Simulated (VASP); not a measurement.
Consider the following.

```
CELL_PARAMETERS angstrom
      1.56993    -2.71920     0.00000
      1.56993     2.71920     0.00000
      0.00000     0.00000    12.37245
ATOMIC_POSITIONS crystal
  Mo 0.33333 0.66667 0.25000
  Mo 0.66667 0.33333 0.75000
  S  0.33333 0.66667 0.87596
  S  0.66667 0.33333 0.37596
  S  0.66667 0.33333 0.12404
  S  0.33333 0.66667 0.62404
```

Computed with PBEsol GGA, VASP's PBE PAW potentials (set 64) (plane waves; VASP). Numerical set-up: 480 eV cut-off, 12×12×4 Γ-centred mesh, Gaussian smearing of 0.050 eV, potentials Mo_sv S.

Without a dispersion term in the relaxation, distances and binding between the weakly bound layers, chains or molecules are unreliable, and so is what depends on them.

Each row applies one change to this cell, which was relaxed at other settings and keeps the small stress of the first row; at a fixed cut-off the stress holds a Pulay part, so it need not integrate to ΔE exactly. Stress is in GPa, positive when the cell is compressed; gaps are those on the k-mesh, and 0.00 means metallic.

```json
[
 {"change": "none", "ΔE (meV/atom)": "0.0", "σxx": "0.24", "σyy": "0.24", "σzz": "0.47", "largest shear component, with its sign (GPa)": "0.00", "largest force (eV/Å)": "0.006", "gap (eV)": "0.90"},
 {"change": "shear strain γ_xy = +0.5 % with the ions relaxed", "ΔE (meV/atom)": "0.1", "σxx": "0.23", "σyy": "0.24", "σzz": "0.44", "largest shear component, with its sign (GPa)": "-0.44", "largest force (eV/Å)": "0.002", "gap (eV)": "0.90"},
 {"change": "shear strain γ_xy = -0.5 % with the ions relaxed", "ΔE (meV/atom)": "0.1", "σxx": "0.23", "σyy": "0.24", "σzz": "0.44", "largest shear component, with its sign (GPa)": "0.44", "largest force (eV/Å)": "0.002", "gap (eV)": "0.90"},
 {"change": "shear strain γ_xy = +1.0 % with the ions relaxed", "ΔE (meV/atom)": "0.5", "σxx": "0.23", "σyy": "0.25", "σzz": "0.43", "largest shear component, with its sign (GPa)": "-0.88", "largest force (eV/Å)": "0.002", "gap (eV)": "0.90"},
 {"change": "shear strain γ_xy = -1.0 % with the ions relaxed", "ΔE (meV/atom)": "0.5", "σxx": "0.23", "σyy": "0.25", "σzz": "0.43", "largest shear component, with its sign (GPa)": "0.88", "largest force (eV/Å)": "0.002", "gap (eV)": "0.90"},
 {"change": "shear strain γ_xy = +1.5 % with the ions relaxed", "ΔE (meV/atom)": "1.1", "σxx": "0.24", "σyy": "0.28", "σzz": "0.42", "largest shear component, with its sign (GPa)": "-1.31", "largest force (eV/Å)": "0.002", "gap (eV)": "0.90"},
 {"change": "shear strain γ_xy = -1.5 % with the ions relaxed", "ΔE (meV/atom)": "1.1", "σxx": "0.24", "σyy": "0.28", "σzz": "0.42", "largest shear component, with its sign (GPa)": "1.31", "largest force (eV/Å)": "0.002", "gap (eV)": "0.90"},
 {"change": "shear strain γ_xy = +2.0 % with the ions relaxed", "ΔE (meV/atom)": "1.9", "σxx": "0.25", "σyy": "0.32", "σzz": "0.41", "largest shear component, with its sign (GPa)": "-1.75", "largest force (eV/Å)": "0.002", "gap (eV)": "0.90"},
 {"change": "shear strain γ_xy = -2.0 % with the ions relaxed", "ΔE (meV/atom)": "1.9", "σxx": "0.25", "σyy": "0.32", "σzz": "0.41", "largest shear component, with its sign (GPa)": "1.75", "largest force (eV/Å)": "0.002", "gap (eV)": "0.90"}
]
```

Failed runs are left out, and for metals the shear rows, which the mesh's noise covers.

The compound is MoS2 in the 2H layered structure.
